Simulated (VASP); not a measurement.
These are PBE GGA, VASP's PBE PAW potentials (set 64) (plane waves; VASP) values and carry that method's errors.

The input files of a VASP run:

INCAR:
```
! general
SYSTEM  = NiSi2(110) slab
PREC    = Normal
ENCUT   = 400   ! plane-wave cut-off (eV)
LREAL   = Auto   ! projection in real space or not
LASPH   = .TRUE.   ! aspherical one-centre terms

! electronic loop
EDIFF   = 1E-6   ! SCF stop (eV)
NELM    = 100   ! most electronic steps
NELMIN  = 4
ALGO    = Normal
LMAXMIX = 4

! smearing
ISMEAR  = 1   ! Methfessel-Paxton
SIGMA   = 0.1   ! width (eV)

! functional
GGA     = PE   ! PBE

! output
LWAVE   = .FALSE.
LCHARG  = .FALSE.
LORBIT  = 11   ! lm-projected
LVHAR   = .TRUE.

! other
LDIPOL  = .TRUE.
IDIPOL  = 3
DIPOL   = 0.5 0.5 0.5
```

**POSCAR**
```
NiSi2(110) slab
1
    3.8557693988     0.0000000000     0.0000000000
    0.0000000000     5.4528809299     0.0000000000
    0.0000000000     0.0000000000    26.6862007093
Si Ni
12 6
Direct
  0.5000000000   0.2660700518   0.3194321504
  0.0000000000   0.2484562106   0.3889347131
  1.0000000000   0.7515437894   0.3889347131
  0.5000000000   0.7339299482   0.3194321504
  0.5000000000   0.2487922356   0.4654847175
  0.0000000000   0.2512077644   0.5345152825
  0.0000000000   0.7487922356   0.5345152825
  0.5000000000   0.7512077644   0.4654847175
  0.5000000000   0.2515437894   0.6110652869
  1.0000000000   0.2339299482   0.6805678496
  0.0000000000   0.7660700518   0.6805678496
  0.5000000000   0.7484562106   0.6110652869
  0.0000000000   0.0000000000   0.3199783313
  0.5000000000   0.5000000000   0.3964014164
  0.0000000000   0.0000000000   0.4617521401
  0.5000000000   0.5000000000   0.5382478599
  0.0000000000   0.0000000000   0.6035985836
  0.5000000000   0.5000000000   0.6800216687
```

KPOINTS:
```
kpoints
0
Gamma
  7 5 1
0 0 0
```

POTCAR, in this order: Si Ni (PBE.64 set). Program: vasp_std. Read from the step before: WAVECAR.

Problem. What does the run give for the energy per atom (σ→0), band gap (on the k-mesh)?

Solution. 
```json
{
  "energy per atom (σ→0)": "-5.631 eV/atom",
  "band gap (on the k-mesh)": "none (metal, semimetal or under 0.01 eV)"
}
```

### OSZICAR
```
       N       E                     dE             d eps       ncg     rms          rms(c)
DAV:   1    -0.101355206656E+03   -0.10136E+03   -0.17150E-04  2464   0.191E-01    0.548E-02
DAV:   2    -0.101355483379E+03   -0.27672E-03   -0.19104E-03  2496   0.740E-01    0.178E-01
DAV:   3    -0.101355167671E+03    0.31571E-03   -0.10745E-03  2432   0.592E-01    0.208E-02
DAV:   4    -0.101355170246E+03   -0.25741E-05   -0.59665E-05  2200   0.861E-02    0.656E-03
DAV:   5    -0.101355170638E+03   -0.39247E-06   -0.65360E-06  1584   0.339E-02
   1 F= -.10135517E+03 E0= -.10135493E+03  d E =-.718808E-03
```

The cell is a thin slab with vacuum, built from NiSi2 (fluorite): (110) face. The run is not spin-polarised, so no magnetic state was tried.
